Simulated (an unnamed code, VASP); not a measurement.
# HfTeS: VASP beside the unnamed code

Wanted: the spread between two codes on one cell, functional and k mesh. The cell is taken from a series of runs on this material, whose earlier steps may have relaxed, scaled, displaced or heated it; both programs get it as it stands.

Calculated with the unnamed code; plane waves, with VASP 6.6.1 beside it; LDA.

## Step 1: The structure

The cell holds 3 atoms: 1 Hf, 1 S and 1 Te. Its edges and angles: a = 3.693 Å, b = 3.693 Å, c = 30.000 Å, α = 90.0°, β = 90.0°, γ = 120.0°. Vacuum lies along c.

## Step 2: VASP: zone-centre phonons, LDA

Second derivatives magnify differences that forces hide, and they need a tight electronic threshold.

Lines of VASP's logs that name or quote its potential files are left out.

File INCAR:

```
SYSTEM = HfTeS
PREC = Accurate
ENCUT = 500
EDIFF = 1E-08
NELM = 120
ISMEAR = 1
SIGMA = 0.15
LREAL = .FALSE.
ALGO = Normal
GGA = PW92
NBANDS = 17
LASPH = .TRUE.
LORBIT = 11
LWAVE = .FALSE.
LCHARG = .FALSE.
ISIF = 2
IBRION = 8
GGA_COMPAT = .FALSE.
NELMDL = -8
KPAR = 2
```

File POSCAR:

```
HfTeS
1.0
    3.6933349276      0.0000000000      0.0000000000
   -1.8466674638      3.1985218720      0.0000000000
    0.0000000000      0.0000000000     30.0000000000
Hf S Te
1 1 1
Direct
    0.0000000000      0.0000000000      0.3389535829
    0.3333333333      0.6666666667      0.3820710469
    0.6666666667      0.3333333333      0.2756420368
```

File KPOINTS:

```
Automatic mesh
0
Gamma
15 15 1
0 0 0
```

The projector-augmented-wave data sets are Hf_pv, S and Te (LDA family, release 64).

Started as:

```sh
$ mpirun -np 2 vasp_std
```

Numbers of over 12 decimals in the logs are rounded to 6 here.

Output:

```text
[banner, memory and clock lines left out]
running    2 mpi-ranks, on    1 nodes
 distrk:  each k-point on    1 cores,    2 groups
 distr:  one band on    1 cores,    1 groups

 POSCAR found type information on POSCAR HfS Te
 POSCAR found :  3 types and       3 ions
|                                                                             |
|               ----> ADVICE to this user running VASP <----                  |
|                                                                             |
|     You enforced a specific xc type in the INCAR file but a different       |
|     [... a line on the potential file left out ...]
|     I HOPE YOU KNOW WHAT YOU ARE DOING!                                     |
|                                                                             |

 LDA part: xc-table for (Slater(with rela. corr.)+PW92), standard interpolation
 POSCAR, INCAR and KPOINTS ok, starting setup
 FFT: planning ... GRIDC
 FFT: planning ... GRID_SOFT
 FFT: planning ... GRID
 WAVECAR not read
 entering main loop
       N       E                     dE             d eps       ncg     rms          rms(c)
DAV:   1     0.103998871988E+03    0.10400E+03   -0.87901E+03  1142   0.876E+02
DAV:   2    -0.105408630921E+02   -0.11454E+03   -0.11190E+03  1211   0.160E+02
DAV:   3    -0.235854755222E+02   -0.13045E+02   -0.12959E+02  1270   0.533E+01
DAV:   4    -0.238842842274E+02   -0.29881E+00   -0.29818E+00  1427   0.953E+00
DAV:   5    -0.238893766856E+02   -0.50925E-02   -0.50913E-02  1452   0.106E+00
DAV:   6    -0.238894346849E+02   -0.57999E-04   -0.57990E-04  1492   0.102E-01
DAV:   7    -0.238894357541E+02   -0.10692E-05   -0.10694E-05  1420   0.126E-02
DAV:   8    -0.238894357731E+02   -0.18972E-07   -0.18848E-07  1492   0.151E-03    0.505E+01
DAV:   9    -0.227604852572E+02    0.11290E+01   -0.36951E+00  1059   0.864E+00    0.351E+01
DAV:  10    -0.227418717007E+02    0.18614E-01   -0.23009E+00  1194   0.717E+00    0.867E+00
DAV:  11    -0.226253079565E+02    0.11656E+00   -0.83170E-01  1162   0.418E+00    0.167E+00
DAV:  12    -0.226211098658E+02    0.41981E-02   -0.67114E-02  1142   0.127E+00    0.106E+00
DAV:  13    -0.226207180853E+02    0.39178E-03   -0.81251E-03  1232   0.479E-01    0.273E-01
DAV:  14    -0.226208041474E+02   -0.86062E-04   -0.67933E-04  1218   0.137E-01    0.134E-01
[...]
DAV:  25    -0.226221067521E+02   -0.41033E-05   -0.92671E-08  1037   0.720E-04    0.623E-04
DAV:  26    -0.226221093348E+02   -0.25827E-05   -0.64015E-08  1070   0.579E-04    0.226E-04
DAV:  27    -0.226221098648E+02   -0.53002E-06   -0.23385E-09  1099   0.158E-04    0.154E-04
DAV:  28    -0.226221103195E+02   -0.45466E-06   -0.40990E-09   908   0.186E-04    0.871E-05
DAV:  29    -0.226221104073E+02   -0.87824E-07   -0.89655E-11  1073   0.746E-05    0.988E-05
DAV:  30    -0.226221104498E+02   -0.42544E-07    0.18865E-10   898   0.433E-05    0.157E-05
DAV:  31    -0.226221104700E+02   -0.20194E-07    0.22540E-10   877   0.310E-05    0.160E-05
DAV:  32    -0.226221104743E+02   -0.42980E-08    0.30988E-10   843   0.139E-05
   1 F= -.22622110E+02 E0= -.22621924E+02  d E =-.559583E-03
 Linear response reoptimize wavefunctions to high precision
DAV:   1    -0.226221104768E+02   -0.24852E-08    0.30324E-10   885   0.891E-06
DAV:   2    -0.226221104769E+02   -0.49113E-10    0.32418E-10   738   0.274E-06
 Linear response DOF=           6
 Linear response progress:
  Degree of freedom:   1/  6
       N       E                     dE             d eps       ncg     rms          rms(c)
RMM:   1    -0.213698376460E+00   -0.21370E+00    0.43172E+00  4099   0.128E+01
RMM:   2    -0.218846171767E+00   -0.51478E-02   -0.40708E-02  5841   0.129E+00    0.630E-01
RMM:   3    -0.218588854311E+00    0.25732E-03   -0.20848E-03  8298   0.210E-01    0.250E-01
RMM:   4    -0.218280518483E+00    0.30834E-03   -0.19520E-04  8182   0.727E-02    0.166E-01
RMM:   5    -0.218003265997E+00    0.27725E-03   -0.44988E-05  8539   0.375E-02    0.143E-02
RMM:   6    -0.217989593209E+00    0.13673E-04   -0.49290E-06  8650   0.112E-02    0.850E-03
RMM:   7    -0.217990472710E+00   -0.87950E-06   -0.10967E-06  8797   0.441E-03    0.553E-03
RMM:   8    -0.217989017373E+00    0.14553E-05   -0.65152E-07  9008   0.161E-03    0.238E-03
RMM:   9    -0.217988707836E+00    0.30954E-06   -0.10849E-07  9470   0.704E-04    0.262E-04
RMM:  10    -0.217988699366E+00    0.84699E-08   -0.94149E-08  9379   0.304E-04    0.168E-04
 first order change of Fermi-energy  -0.37091E-03
 force on displaced ion       1 direction 1 :  -5.269   0.000  -0.001
 Linear response progress:
  Degree of freedom:   2/  6
       N       E                     dE             d eps       ncg     rms          rms(c)
RMM:   1    -0.265913393059E+00   -0.26591E+00    0.46205E+00   975   0.131E+01
RMM:   2    -0.271404090414E+00   -0.54907E-02   -0.45497E-02  1401   0.133E+00    0.625E-01
RMM:   3    -0.270821433685E+00    0.58266E-03   -0.31539E-03  1899   0.254E-01    0.290E-01
RMM:   4    -0.270464074736E+00    0.35736E-03   -0.30840E-04  2036   0.881E-02    0.209E-01
RMM:   5    -0.270152146672E+00    0.31193E-03   -0.85583E-05  2003   0.446E-02    0.367E-02
RMM:   6    -0.270114221566E+00    0.37925E-04   -0.15415E-05  2179   0.165E-02    0.121E-02
RMM:   7    -0.270119203242E+00   -0.49817E-05   -0.15071E-06  2081   0.524E-03    0.128E-02
[...]
first order change of Fermi-energy   0.22396E+01
 force on displaced ion       1 direction 3 :  -0.000   0.000 -16.565
 Linear response progress:
  Degree of freedom:   3/  6
       N       E                     dE             d eps       ncg     rms          rms(c)
RMM:   1    -0.103018036774E+00   -0.10302E+00    0.46053E-02  9544   0.189E+00
RMM:   2    -0.103145043812E+00   -0.12701E-03   -0.39055E-03  6479   0.354E-01    0.555E-01
RMM:   3    -0.103455073699E+00   -0.31003E-03   -0.53865E-04  6588   0.113E-01    0.323E-01
RMM:   4    -0.104047377472E+00   -0.59230E-03   -0.40235E-04  6577   0.902E-02    0.263E-02
RMM:   5    -0.103868864635E+00    0.17851E-03   -0.24902E-05  6796   0.272E-02    0.129E-02
RMM:   6    -0.103841032243E+00    0.27832E-04   -0.19339E-06  7274   0.879E-03    0.570E-03
RMM:   7    -0.103873481707E+00   -0.32449E-04   -0.25051E-06  6569   0.502E-03    0.234E-03
RMM:   8    -0.103860613034E+00    0.12869E-04    0.13877E-07  6625   0.177E-03    0.131E-03
RMM:   9    -0.103861412778E+00   -0.79974E-06    0.15104E-07  7378   0.565E-04    0.331E-04
RMM:  10    -0.103859970920E+00    0.14419E-05   -0.32278E-08  6659   0.292E-04    0.710E-05
RMM:  11    -0.103859955411E+00    0.15509E-07   -0.10831E-07  7503   0.102E-04    0.895E-05
RMM:  12    -0.103859972115E+00   -0.16704E-07   -0.42689E-08  7715   0.421E-05    0.607E-05
RMM:  13    -0.103859966587E+00    0.55282E-08   -0.50685E-08  7067   0.358E-05    0.128E-05
 first order change of Fermi-energy   0.19198E-03
 force on displaced ion       2 direction 1 :  -5.874   0.001   0.001
 Linear response progress:
  Degree of freedom:   4/  6
       N       E                     dE             d eps       ncg     rms          rms(c)
RMM:   1    -0.141048128330E+00   -0.14105E+00    0.42045E-02  2279   0.182E+00
RMM:   2    -0.140176924444E+00    0.87120E-03   -0.31394E-03  1561   0.315E-01    0.530E-01
RMM:   3    -0.140127808795E+00    0.49116E-04   -0.72456E-04  1640   0.114E-01    0.291E-01
RMM:   4    -0.140264004145E+00   -0.13620E-03   -0.18579E-04  1686   0.535E-02    0.425E-02
RMM:   5    -0.140218244419E+00    0.45760E-04   -0.10469E-05  1652   0.152E-02    0.207E-02
RMM:   6    -0.140179570972E+00    0.38673E-04   -0.35150E-06  1595   0.788E-03    0.637E-03
RMM:   7    -0.140182424320E+00   -0.28533E-05   -0.50267E-07  1616   0.313E-03    0.199E-03
RMM:   8    -0.140191690156E+00   -0.92658E-05   -0.23060E-07  1622   0.176E-03    0.170E-03
RMM:   9    -0.140189739326E+00    0.19508E-05   -0.12094E-07  1659   0.841E-04    0.629E-04
RMM:  10    -0.140187547111E+00    0.21922E-05   -0.92693E-08  1620   0.361E-04    0.243E-04
RMM:  11    -0.140185597882E+00    0.19492E-05   -0.10253E-07  1730   0.653E-04    0.144E-04
RMM:  12    -0.140185726924E+00   -0.12904E-06   -0.56693E-08  1735   0.166E-04    0.187E-04
RMM:  13    -0.140185048954E+00    0.67797E-06    0.16652E-08  1796   0.314E-04    0.562E-05
RMM:  14    -0.140184914896E+00    0.13406E-06    0.22965E-08  1725   0.927E-05    0.518E-05
RMM:  15    -0.140184941481E+00   -0.26585E-07   -0.60745E-08  1825   0.152E-04    0.218E-05
RMM:  16    -0.140184963148E+00   -0.21667E-07   -0.74319E-08  1759   0.597E-05    0.156E-05
RMM:  17    -0.140184923105E+00    0.40043E-07   -0.59602E-08  1752   0.723E-05    0.637E-06
RMM:  18    -0.140184915127E+00    0.79784E-08   -0.83536E-08  1644   0.408E-05    0.262E-06
 first order change of Fermi-energy  -0.15010E+01
 force on displaced ion       2 direction 3 :   0.000  -0.000  -9.077
 Linear response progress:
  Degree of freedom:   5/  6
       N       E                     dE             d eps       ncg     rms          rms(c)
RMM:   1    -0.413866382767E-01   -0.41387E-01    0.24860E-02  9385   0.909E-01
RMM:   2    -0.422318362836E-01   -0.84520E-03   -0.16565E-03  7062   0.200E-01    0.239E-01
RMM:   3    -0.423014380187E-01   -0.69602E-04   -0.19821E-04  6744   0.681E-02    0.150E-01
RMM:   4    -0.424703481831E-01   -0.16891E-03   -0.68248E-05  6663   0.432E-02    0.108E-02
RMM:   5    -0.424495809902E-01    0.20767E-04   -0.41901E-06  7083   0.109E-02    0.660E-03
RMM:   6    -0.424394411998E-01    0.10140E-04   -0.81780E-07  6996   0.468E-03    0.170E-03
RMM:   7    -0.424413302291E-01   -0.18890E-05   -0.85555E-08  7088   0.153E-03    0.125E-03
RMM:   8    -0.424400439326E-01    0.12863E-05   -0.29811E-08  7214   0.539E-04    0.515E-04
RMM:   9    -0.424402757555E-01   -0.23182E-06   -0.10298E-08  7299   0.187E-04    0.294E-04
RMM:  10    -0.424403062339E-01   -0.30478E-07   -0.13876E-08  7395   0.800E-05    0.885E-05
RMM:  11    -0.424402981607E-01    0.80733E-08    0.14951E-08  7579   0.295E-05    0.212E-05
 first order change of Fermi-energy   0.23981E-03
 force on displaced ion       3 direction 1 :  -2.856   0.000  -0.001
 Linear response progress:
  Degree of freedom:   6/  6
       N       E                     dE             d eps       ncg     rms          rms(c)
RMM:   1    -0.833342247243E-01   -0.83334E-01    0.53618E-02  2201   0.987E-01
RMM:   2    -0.836658317206E-01   -0.33161E-03   -0.23648E-03  1713   0.240E-01    0.552E-01
RMM:   3    -0.835830010971E-01    0.82831E-04   -0.25831E-04  1597   0.813E-02    0.324E-01
RMM:   4    -0.836438057749E-01   -0.60805E-04   -0.10074E-04  1527   0.440E-02    0.467E-02
RMM:   5    -0.836096057158E-01    0.34200E-04   -0.19143E-05  1543   0.201E-02    0.126E-02
RMM:   6    -0.836050698969E-01    0.45358E-05   -0.13157E-06  1587   0.617E-03    0.821E-03
RMM:   7    -0.835969329472E-01    0.81369E-05   -0.66912E-07  1693   0.356E-03    0.267E-03
RMM:   8    -0.836008591348E-01   -0.39262E-05   -0.54666E-08  1601   0.138E-03    0.220E-03
RMM:   9    -0.836016500941E-01   -0.79096E-06   -0.12606E-08  1734   0.449E-04    0.163E-03
RMM:  10    -0.836018063553E-01   -0.15626E-06   -0.17240E-08  1621   0.405E-04    0.536E-04
RMM:  11    -0.836029103465E-01   -0.11040E-05   -0.88538E-09  1634   0.231E-04    0.132E-04
RMM:  12    -0.836033983655E-01   -0.48802E-06   -0.10943E-08  1765   0.201E-04    0.174E-04
RMM:  13    -0.836041246814E-01   -0.72632E-06   -0.23834E-08  1813   0.227E-04    0.117E-04
RMM:  14    -0.836042140518E-01   -0.89370E-07   -0.61754E-09  1750   0.661E-05    0.594E-05
RMM:  15    -0.836043153206E-01   -0.10127E-06    0.97747E-09  1815   0.775E-05    0.298E-05
RMM:  16    -0.836043136692E-01    0.16514E-08    0.41207E-09  1806   0.569E-05    0.413E-05
 first order change of Fermi-energy  -0.73856E+00
 force on displaced ion       3 direction 3 :   0.000  -0.000  -9.631
 Linear response finished
```

Hardware: 2 MPI ranks of AMD EPYC 7R43 (Zen 3), shared host.

Parts of OUTCAR (step 2):

```text
ion  position               nearest neighbor table
   1  0.000  0.000  0.339-   2 2.49   2 2.49   2 2.49   3 2.86   3 2.86   3 2.86
   2  0.333  0.667  0.382-   1 2.49   1 2.49   1 2.49
   3  0.667  0.333  0.276-   1 2.86   1 2.86   1 2.86

  LATTYP: Found a hexagonal cell.
 ALAT       =     3.6933349276
 C/A-ratio  =     8.1227401760

 Subroutine GETGRP returns: Found  6 space group operations
 (whereof  6 operations were pure point group operations)

The static configuration has the point symmetry C_3v.

 Found     27 irreducible k-points:

   k-points           NKPTS =     27   k-points in BZ     NKDIM =     27   number of bands    NBANDS=     17

   dimension x,y,z NGX =    28 NGY =   28 NGZ =  224
   dimension x,y,z NGXF=    56 NGYF=   56 NGZF=  448

   ENCUT  =  500.0 eV  36.75 Ry    6.06 a.u.   6.73  6.73 54.70*2*pi/ulx,y,z

   NELECT =      22.0000    total number of electrons

 k-points in reciprocal lattice and weights: Automatic mesh
   0.00000000  0.00000000  0.00000000       0.004
   0.06666667 -0.00000000  0.00000000       0.027
   0.13333333 -0.00000000  0.00000000       0.027
   0.20000000 -0.00000000  0.00000000       0.027
   0.26666667 -0.00000000  0.00000000       0.027
   0.33333333 -0.00000000  0.00000000       0.027
   0.40000000 -0.00000000  0.00000000       0.027
   0.46666667  0.00000000  0.00000000       0.027
   0.06666667  0.06666667  0.00000000       0.027
[...]
0.33333333  0.26666667  0.00000000       0.053
   0.33333333  0.33333333  0.00000000       0.009

 average (electrostatic) potential at core
       1 -46.1652       2 -95.0639       3 -97.5356

  Total       -0.0508751     -0.0508751     -0.0267928     -0.0000000      0.0000000     -0.0000000
  in kB       -0.2299992     -0.2299992     -0.1211263     -0.0000000      0.0000000     -0.0000000
  external PRESSURE =      -0.1937083 kB  Pullay stress =       0.0000000 kB

  energy-cutoff  :      500.00
  volume of cell :      354.40
      direct lattice vectors                 reciprocal lattice vectors
     3.693334928  0.000000000  0.000000000     0.270758006  0.156322208  0.000000000
    -1.846667464  3.198521872  0.000000000     0.000000000  0.312644415  0.000000000
     0.000000000  0.000000000 30.000000000     0.000000000  0.000000000  0.033333333

 POSITION                                       TOTAL-FORCE (eV/Angst)
 -----------------------------------------------------------------------------------
      0.00000      0.00000     10.16861        -0.000000      0.000000      0.046709
     -0.00000      2.13235     11.46213         0.000000     -0.000000     -0.031598
      1.84667      1.06617      8.26926        -0.000000     -0.000000     -0.015111
 -----------------------------------------------------------------------------------
    total drift:                                0.000000     -0.000000     -0.000153

 Eigenvectors and eigenvalues of the dynamical matrix
 ----------------------------------------------------

   1 f  =    8.986972 THz    56.466809 2PiTHz  299.773110 cm-1    37.167112 meV
             X         Y         Z           dx          dy          dz
      0.000000  0.000000 10.168607     0.000000    0.000000   -0.412825
     -0.000000  2.132348 11.462131     0.000000   -0.000000    0.910245
      1.846667  1.066174  8.269261    -0.000000   -0.000000    0.032102

   2 f  =    7.057054 THz    44.340777 2PiTHz  235.397980 cm-1    29.185617 meV
             X         Y         Z           dx          dy          dz
      0.000000  0.000000 10.168607    -0.000008   -0.292189   -0.000000
     -0.000000  2.132348 11.462131     0.000026    0.947565   -0.000000
      1.846667  1.066174  8.269261    -0.000004   -0.129410    0.000000

   3 f  =    7.057054 THz    44.340777 2PiTHz  235.397980 cm-1    29.185617 meV
             X         Y         Z           dx          dy          dz
      0.000000  0.000000 10.168607     0.292189   -0.000008   -0.000000
     -0.000000  2.132348 11.462131    -0.947565    0.000026    0.000000
      1.846667  1.066174  8.269261     0.129410   -0.000004   -0.000000

   4 f  =    5.435819 THz    34.154259 2PiTHz  181.319410 cm-1    22.480732 meV
             X         Y         Z           dx          dy          dz
      0.000000  0.000000 10.168607     0.000000    0.000000    0.549357
     -0.000000  2.132348 11.462131     0.000000    0.000000    0.276954
      1.846667  1.066174  8.269261    -0.000000   -0.000000   -0.788354

   5 f  =    2.766564 THz    17.382832 2PiTHz   92.282629 cm-1    11.441583 meV
             X         Y         Z           dx          dy          dz
      0.000000  0.000000 10.168607     0.000106   -0.622130   -0.000000
     -0.000000  2.132348 11.462131     0.000015   -0.085555    0.000000
      1.846667  1.066174  8.269261    -0.000132    0.778226   -0.000000

   6 f  =    2.766564 THz    17.382832 2PiTHz   92.282629 cm-1    11.441583 meV
             X         Y         Z           dx          dy          dz
      0.000000  0.000000 10.168607     0.622130    0.000106    0.000000
     -0.000000  2.132348 11.462131     0.085555    0.000015   -0.000000
      1.846667  1.066174  8.269261    -0.778226   -0.000132    0.000000

   7 f/i=    0.000803 THz     0.005045 2PiTHz    0.026785 cm-1     0.003321 meV
             X         Y         Z           dx          dy          dz
      0.000000  0.000000 10.168607     0.603808   -0.403728   -0.000000
     -0.000000  2.132348 11.462131     0.255954   -0.171140   -0.000000
      1.846667  1.066174  8.269261     0.510835   -0.341563   -0.000000

   8 f/i=    0.000803 THz     0.005045 2PiTHz    0.026785 cm-1     0.003321 meV
             X         Y         Z           dx          dy          dz
      0.000000  0.000000 10.168607    -0.403728   -0.603808    0.000000
     -0.000000  2.132348 11.462131    -0.171140   -0.255954    0.000000
      1.846667  1.066174  8.269261    -0.341563   -0.510835    0.000000

   9 f/i=    0.001109 THz     0.006969 2PiTHz    0.036995 cm-1     0.004587 meV
             X         Y         Z           dx          dy          dz
      0.000000  0.000000 10.168607     0.000000    0.000000    0.726486
     -0.000000  2.132348 11.462131     0.000000    0.000000    0.307817
      1.846667  1.066174  8.269261     0.000000    0.000000    0.614383

 ELASTIC MODULI CONTR FROM IONIC RELAXATION (kBar)
 Direction    XX          YY          ZZ          XY          YZ          ZX
 --------------------------------------------------------------------------------
 XX        -114.7381    -66.6039   -145.7105     -0.0000     53.3600      0.0000
 YY         -66.6039   -114.7381   -145.7105      0.0000    -53.3600     -0.0000
 ZZ        -145.7105   -145.7105   -249.4400      0.0000      0.0000     -0.0000
 XY          -0.0000      0.0000      0.0000    -24.0671      0.0000     49.1852
 YZ          53.3600    -53.3600      0.0000      0.0000   -134.2476     -0.0000
 ZX           0.0000     -0.0000     -0.0000     49.1852     -0.0000   -107.8850
 --------------------------------------------------------------------------------
```

[end of part 1 of 2]

[Lines on the potential files, build, host, timing and source positions are cut from VASP's logs without a mark.]

[Logs are printed without paths, hosts, clocks, repeated set-up lines and the standing remarks that a program may print on its own settings, such as how far it seeks lower states.]

[Hosts, paths, dates, database ids (printed as entryN), source tags and the programs' standing remarks are cut or masked in the printed files.]

[VASP runs that did not converge can be left out without a line of their own.]
